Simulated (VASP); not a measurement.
# Gd2CCl2 (P-3m1) in VASP: electric field gradients with LDA

Aim: the electric field gradients of Gd2CCl2 with LDA.

Program: VASP 6.6.1. These are calculated values, not measurements. Logs are shortened: lines on timing, memory, paths and dates and some standing lists are left out, and cuts for length are marked.

## (1) The cell of the first run

The structure is trigonal, space group P-3m1 (No. 164). The conventional cell has a = 3.158 Å, b = 3.158 Å, c = 8.062 Å, α = 90.00°, β = 90.00°, γ = 120.00°. Gd (site symmetry 3m) has 3 C at 2.27 Å and 3 Cl at 2.49 Å within 3.0 Å. Within 3.0 Å of C (site symmetry -3m) lie 6 Gd at 2.27 Å. Cl (site symmetry 3m) has 3 Gd at 2.49 Å and 9 Cl at 2.67 to 3.16 Å within 3.3 Å.

## (2) Electric field gradients, LDA, collinear spin, ferromagnetic start (13.92 Å³/atom)

File INCAR:

```
PREC = Accurate
ENCUT = 520
EDIFF = 1E-8
ISMEAR = -1
SIGMA = 0.05
LREAL = F
LASPH = T
NELM = 150
ALGO = Normal
ISIF = 2
LWAVE = F
LCHARG = F
ISPIN = 2
MAGMOM = 7 7 0 0 0
LORBIT = 11
LMAXMIX = 6
GGA = CA
LEFG = T
NBANDS = 39
```

File KPOINTS:

```
Automatic mesh
0
Gamma
  10 10 4
```

File POSCAR:

```
Gd2CCl2
1.0
    3.1576088794      0.0000000000      0.0000000000
   -1.5788044397      2.7345695048      0.0000000000
    0.0000000000      0.0000000000      8.0617859189
Gd C Cl
2 1 2
Direct
    0.3333333333      0.6666666667      0.3320361544
    0.6666666667      0.3333333333      0.6679638456
    0.0000000000      0.0000000000      0.5000000000
    0.3333333333      0.6666666667      0.8792336346
    0.6666666667      0.3333333333      0.1207663654
```

Potentials or basis: VASP PAW PBE potentials, release 64 (Gd, C, Cl).

Command:

```bash
cat potpaw_PBE.64/Gd/POTCAR potpaw_PBE.64/C/POTCAR potpaw_PBE.64/Cl/POTCAR > POTCAR
mpirun -np 1 vasp_std > vasp.out
```

OUTCAR:

```text
PREC = Accurate
   ENCUT = 520
   EDIFF = 1E-8
   ISMEAR = -1
   LREAL = F
   LASPH = T
   NELM = 150
   ISIF = 2
   ISPIN = 2
   LORBIT = 11
   GGA = CA

 ion  position               nearest neighbor table
   1  0.333  0.667  0.332-   3 2.27   3 2.27   3 2.27   5 2.49   5 2.49   5 2.49   2 3.26   2 3.26
                             2 3.26
   2  0.667  0.333  0.668-   3 2.27   3 2.27   3 2.27   4 2.49   4 2.49   4 2.49   1 3.26   1 3.26
                             1 3.26
   3  0.000  0.000  0.500-   1 2.27   2 2.27   2 2.27   1 2.27   2 2.27   1 2.27
   4  0.333  0.667  0.879-   2 2.49   2 2.49   2 2.49
   5  0.667  0.333  0.121-   1 2.49   1 2.49   1 2.49

  LATTYP: Found a hexagonal cell.
 ALAT       =     3.1576088794
 C/A-ratio  =     2.5531299875

  Lattice vectors:

 A1 = (   3.1576088794,   0.0000000000,   0.0000000000)
 A2 = (  -1.5788044397,   2.7345695048,   0.0000000000)
 A3 = (   0.0000000000,   0.0000000000,   8.0617859189)

Analysis of symmetry for initial positions (statically):
=====================================================================
 Subroutine PRICEL returns:
 Original cell was already a primitive cell.

 Routine SETGRP: Setting up the symmetry group for a
 hexagonal supercell.

 Subroutine GETGRP returns: Found 12 space group operations
 (whereof 12 operations were pure point group operations)
 out of a pool of 24 trial point group operations.

The static configuration has the point symmetry D_3d.

Analysis of symmetry for dynamics (positions and initial velocities):
=====================================================================
 Subroutine PRICEL returns:
 Original cell was already a primitive cell.

 Routine SETGRP: Setting up the symmetry group for a
 hexagonal supercell.

 Subroutine GETGRP returns: Found 12 space group operations
 (whereof 12 operations were pure point group operations)
 out of a pool of 24 trial point group operations.

The dynamic configuration has the point symmetry D_3d.

Analysis of structural, dynamic, and magnetic symmetry:
=====================================================================
 Subroutine PRICEL returns:
 Original cell was already a primitive cell.

 Routine SETGRP: Setting up the symmetry group for a
 hexagonal supercell.

 Subroutine GETGRP returns: Found 12 space group operations
 (whereof 12 operations were pure point group operations)
 out of a pool of 24 trial point group operations.

The overall configuration has the point symmetry D_3d.

 Subroutine INISYM returns: Found 12 space group operations
 (whereof 12 operations are pure point group operations),
 and found     1 'primitive' translations

----------------------------------------------------------------------------------------

                                     Primitive cell

  volume of cell :      69.6111

  direct lattice vectors                    reciprocal lattice vectors
     3.157608879  0.000000000  0.000000000     0.316695334  0.182844137  0.000000000
    -1.578804440  2.734569505  0.000000000     0.000000000  0.365688273  0.000000000
     0.000000000  0.000000000  8.061785919     0.000000000  0.000000000  0.124041994

  length of vectors
     3.157608879  3.157608879  8.061785919     0.365688273  0.365688273  0.124041994

  position of ions in fractional coordinates (direct lattice)
     0.333333333  0.666666667  0.332036154
     0.666666667  0.333333333  0.667963846
     0.000000000  0.000000000  0.500000000
     0.333333333  0.666666667  0.879233635
     0.666666667  0.333333333  0.120766365

  ion indices of the primitive-cell ions
   primitive index   ion index
                 1           1
                 2           2
                 3           3
                 4           4
                 5           5

----------------------------------------------------------------------------------------

 KPOINTS: Automatic mesh

Automatic generation of k-mesh.
 Grid dimensions read from file:
 generate k-points for:   10   10    4

 Generating k-lattice:

  Cartesian coordinates                     Fractional coordinates (reciprocal lattice)
[... 39 lines left out ...]
  0.000000  0.400000  0.250000      6.000000
  0.500000  0.000000  0.250000      6.000000
 [... further k-points ...]
   k-points           NKPTS =     50   k-points in BZ     NKDIM =     50   number of bands    NBANDS=     39
   number of dos      NEDOS =    301   number of ions     NIONS =      5
   total plane-waves  NPLWV =  34560
   dimension x,y,z NGX =    24 NGY =   24 NGZ =   60
   dimension x,y,z NGXF=    48 NGYF=   48 NGZF=  120
   ions per type =               2   1   2
   NGX,Y,Z   is equivalent  to a cutoff of  12.64, 12.64, 12.37 a.u.
   NGXF,Y,Z  is equivalent  to a cutoff of  25.27, 25.27, 24.75 a.u.
 SYSTEM =  unknown system
   PREC   = accura    normal or accurate (medium, high low for compatibility)
   ISTART =      0    job   : 0-new  1-cont  2-samecut
   ICHARG =      2    charge: 1-file 2-atom 10-const
   ISPIN  =      2    spin polarized calculation?
   LNONCOLLINEAR =      F non collinear calculations
   LSORBIT =      F    spin-orbit coupling
   LASPH  =      T    aspherical Exc in radial PAW
   ENCUT  =  520.0 eV  38.22 Ry    6.18 a.u.   5.87  5.87 14.99*2*pi/ulx,y,z
   NELM   =    150;   NELMIN=  2; NELMDL= -5     # of ELM steps
   EDIFF  = 0.1E-07   stopping-criterion for ELM
   LREAL  =      F    real-space projection
   EDIFFG = 0.1E-06   stopping-criterion for IOM
   NSW    =      0    number of steps for IOM
   IBRION =     -1    ionic relax: 0-MD 1-quasi-New 2-CG
   NFREE  =      0    steps in history (QN), initial steepest desc. (CG)
   ISIF   =      2    stress and relaxation
   ISYM   =      2    0-nonsym 1-usesym 2-fastsym
   POTIM  = 0.5000    time-step for ionic-motion
   TEBEG  =    0.0;   TEEND  =   0.0 temperature during run
   PSTRESS=    0.0 pullay stress
   NELECT =      54.0000    total number of electrons
   NUPDOWN=      -1.0000    fix difference up-down
   EMIN   =  10.00;   EMAX   =-10.00  energy-range for DOS
   EFERMI =   0.00;   METHOD = LEGACY
   ISMEAR =    -1;   SIGMA  =   0.05  broadening in eV -4-tet -1-fermi 0-gaus
   EFERMI_NEDOS =   21; number of points for ismear=-14 and -15
   IALGO  =     38    algorithm
   IMIX   =      4    mixing-type and parameters
     AMIX     =   0.40;   BMIX     =  1.00
     AMIX_MAG =   1.60;   BMIX_MAG =  1.00
  volume/ion in A,a.u.               =      13.92        93.95
  Fermi-wavevector in a.u.,A,eV,Ry     =   1.504226  2.842576 30.785866  2.262697
  Thomas-Fermi vector in A             =   2.615234
   LORBIT       =     11    0 simple, 1 ext, 2 COOP (PROOUT), +10 PAW based schemes
   GGA     = CA    functional components
   LHFCALC =     F    Hartree Fock is set to
   AEXX    =    0.0000 exact exchange contribution
   IVDW    =     0    specifies the selected vdW correction
   LEPSILON=     F    determine dielectric tensor
   LRPA    =     F    only Hartree local field effects (RPA)
 spin polarized calculation
  energy-cutoff  :      520.00
  volume of cell :       69.61
 maximum number of plane-waves:      1890
   NGX = 11   NGY = 11   NGZ = 29

 number of electron      54.0000001 magnetization      13.7589738

 Free energy of the ion-electron system (eV)
  ---------------------------------------------------
  ext. energy  EPLUGINS =         0.00000000
  ---------------------------------------------------
  free energy    TOTEN  =       -40.87453510 eV

  energy without entropy =      -40.86336000  energy(sigma->0) =      -40.86894755

 E-fermi :   6.6654     XC(G=0): -12.7144

 val. band max:        6.6518631672   @ k =   0.1000   0.0000   0.2500
 cond. band min:       6.6771447952   @ k =   0.4000   0.0000   0.2500
 fundamental gap:      0.0252816280
 Fermi energy:         6.6654244821

 spin component 1

 k-point     1 :       0.0000    0.0000    0.0000
  band No.  band energies     occupation
      1     -36.4036      1.00000
      2     -36.2759      1.00000
      3     -15.5815      1.00000
      4     -14.4452      1.00000
      5     -13.2553      1.00000
      6     -13.2553      1.00000
[... 997 lines left out ...]
     38      13.5868      0.00000
     39      13.6610      0.00000

 [... further k-points ...]

 spin component 2

 k-point     1 :       0.0000    0.0000    0.0000
  band No.  band energies     occupation
      1     -33.6852      1.00000
      2     -33.5261      1.00000
      3     -14.2280      1.00000
      4     -12.8841      1.00000
      5     -11.1479      1.00000
      6     -11.1479      1.00000
[... 997 lines left out ...]
     38      14.3827      0.00000
     39      14.4185      0.00000

 [... further k-points ...]
[... 5 lines left out ...]
  --------------------------------------------------------------------------------------
  -------------------------------------------------------------------------------------
  Total       26.6433329     26.6433329     26.9182722      0.0000000      0.0000000      0.0000000
  in kB      613.2260157    613.2260157    619.5540496      0.0000000      0.0000000      0.0000000
  external PRESSURE =     615.3353604 kB  Pullay stress =       0.0000000 kB

 VOLUME and BASIS-vectors are now :
 -----------------------------------------------------------------------------
  energy-cutoff  :      520.00
  volume of cell :       69.61
      direct lattice vectors                 reciprocal lattice vectors
     3.157608879  0.000000000  0.000000000     0.316695334  0.182844137  0.000000000
    -1.578804440  2.734569505  0.000000000     0.000000000  0.365688273  0.000000000
     0.000000000  0.000000000  8.061785919     0.000000000  0.000000000  0.124041994

 POSITION                                       TOTAL-FORCE (eV/Angst)
 -----------------------------------------------------------------------------------
     -0.00000      1.82305      2.67680        -0.000000     -0.000000     -0.033629
      1.57880      0.91152      5.38498         0.000000      0.000000      0.033629
      0.00000      0.00000      4.03089         0.000000      0.000000     -0.000000
     -0.00000      1.82305      7.08819         0.000000      0.000000      0.048865
      1.57880      0.91152      0.97359         0.000000     -0.000000     -0.048865
 -----------------------------------------------------------------------------------
    total drift:                               -0.000000     -0.000000      0.000000

  FREE ENERGIE OF THE ION-ELECTRON SYSTEM (eV)
  ---------------------------------------------------
  free  energy   TOTEN  =       -40.8745350958 eV

  energy  without entropy=      -40.8633600023  energy(sigma->0) =      -40.86894755

 Electric field gradients (V/A^2)
---------------------------------------------------------------------
 ion       V_xx      V_yy      V_zz      V_xy      V_xz      V_yz
---------------------------------------------------------------------
   1      59.729    59.729  -119.459     0.000     0.000    -0.000
   2      59.729    59.729  -119.459     0.000     0.000    -0.000
   3       3.808     3.807    -7.615    -0.000    -0.000     0.000
   4       3.659     3.660    -7.318     0.001    -0.000     0.000
   5       3.659     3.660    -7.318     0.001    -0.000     0.000
---------------------------------------------------------------------

 Electric field gradients after diagonalization (V/A^2)
 (convention: |V_zz| > |V_xx| > |V_yy|)
----------------------------------------------------------------------
 ion       V_xx      V_yy      V_zz     asymmetry (V_yy - V_xx)/ V_zz
----------------------------------------------------------------------
   1      59.729    59.729  -119.459       0.000
   2      59.729    59.729  -119.459       0.000
   3       3.808     3.807    -7.615       0.000
   4       3.660     3.659    -7.318       0.000
   5       3.660     3.659    -7.318       0.000
----------------------------------------------------------------------

           NMR quadrupolar parameters

 Cq : quadrupolar parameter    Cq=e*Q*V_zz/h
 eta: asymmetry parameters     (V_yy - V_xx)/ V_zz
 Q  : nuclear electric quadrupole moment in mb (millibarn)
----------------------------------------------------------------------
 ion       Cq(MHz)       eta       Q (mb)
----------------------------------------------------------------------
   1      -0.289       0.000       1.000
   2      -0.289       0.000       1.000
   3      -0.018       0.000       1.000
   4      -0.018       0.000       1.000
   5      -0.018       0.000       1.000
----------------------------------------------------------------------

 total charge

# of ion       s       p       d       f       tot
--------------------------------------------------
    1        2.062   5.679   0.866   7.007  15.614
    2        2.062   5.679   0.866   7.007  15.614
    3        0.918   1.553   0.000   0.000   2.471
    4        1.611   3.590   0.000   0.000   5.201
    5        1.611   3.590   0.000   0.000   5.201
--------------------------------------------------
tot          8.265  20.090   1.732  14.014  44.101

 magnetization (x)

# of ion       s       p       d       f       tot
--------------------------------------------------
    1        0.001  -0.047   0.112   6.671   6.736
    2        0.001  -0.047   0.112   6.671   6.736
    3       -0.015  -0.158   0.000   0.000  -0.173
    4       -0.001  -0.019   0.000   0.000  -0.019
    5       -0.001  -0.019   0.000   0.000  -0.019
--------------------------------------------------
tot         -0.015  -0.290   0.223  13.341  13.259
```

It took 34 min on 1 thread of Intel Xeon Platinum 8375C at 2.90GHz (Ice Lake), shared host; peak memory 0.33 GiB.

What came out:

```
Free energy                                           : -40.8745 eV
Pressure                                              : 61.5 GPa
Largest force                                         : 0.049 eV/Å
Net moment                                            : 13.76 μB per cell
Site moments                                          : Gd +6.74; C -0.17; Cl -0.02 μB
Largest electric field gradient by atom               : Gd -119.5; C -7.6; Cl -7.3 V/Å²
Valence electrons inside the program's atomic spheres : Gd 15.61; C 2.47; Cl 5.20
```

Forces in eV/Å, atoms in the order of the input:
```
Gd   0.000  0.000 -0.034
Gd   0.000  0.000  0.034
C    0.000  0.000  0.000
Cl   0.000  0.000  0.049
Cl   0.000  0.000 -0.049
```

Stress tensor (GPa, compression positive):
```
61.32  0.00  0.00
 0.00 61.32  0.00
 0.00  0.00 61.96
```

Levels at points of the mesh, in eV from the Fermi level:
Spin up:
```
           k point  band 31  band 32  band 33  band 34  band 35  band 36  band 37  band 38
(0.00, 0.00, 0.00)    -2.21    -0.36     0.36     0.36     1.28     2.73     2.73     3.87
(0.50, 0.00, 0.00)    -2.04    -1.31    -1.28    -0.54    -0.07     3.33     5.36     7.56
(0.00, 0.00, 0.50)    -1.57    -1.54     0.01     0.01     1.14     3.01     3.01     4.88
(0.50, 0.00, 0.50)    -2.20    -2.12    -0.62    -0.54     0.41     2.93     6.45     6.47
```
Spin down:
```
           k point  band 16  band 17  band 18  band 19  band 20  band 21  band 22  band 23  band 24  band 25
(0.00, 0.00, 0.00)    -2.87    -2.87    -1.24    -0.90    -0.90     1.39     1.49     1.94     1.94     1.98
(0.50, 0.00, 0.00)    -2.92    -2.77    -1.33    -0.72    -0.69    -0.62     1.74     1.80     1.87     1.91
(0.00, 0.00, 0.50)    -2.67    -2.48    -2.44    -1.01    -1.01     1.39     1.40     1.83     2.00     2.00
(0.50, 0.00, 0.50)    -3.81    -3.27    -2.20    -0.48    -0.30    -0.11     1.16     1.87     1.92     1.93
```

Electric field gradients, principal values (V/Å²):
| atom | least | middle | greatest (by size) |
| --- | --- | --- | --- |
| 1 Gd | 59.729 | 59.729 | -119.459 |
| 2 Gd | 59.729 | 59.729 | -119.459 |
| 3 C | 3.807 | 3.808 | -7.615 |
| 4 Cl | 3.659 | 3.660 | -7.318 |
| 5 Cl | 3.659 | 3.660 | -7.318 |

Caveat: the cell stands under pressure; without QUAD_EFG the Cq values of the log hold for a quadrupole moment of 1 mb, not for the nuclei; the PAW data sets were made with another functional, which shifts forces and pressure a little; spin-orbit coupling is left out, which moves the levels of the heavy elements; semilocal functionals describe open f shells poorly, which spoils levels, moments and volumes. With open d or f shells a metallic result of LDA can be an artefact of self-interaction; +U or a hybrid may open a gap.
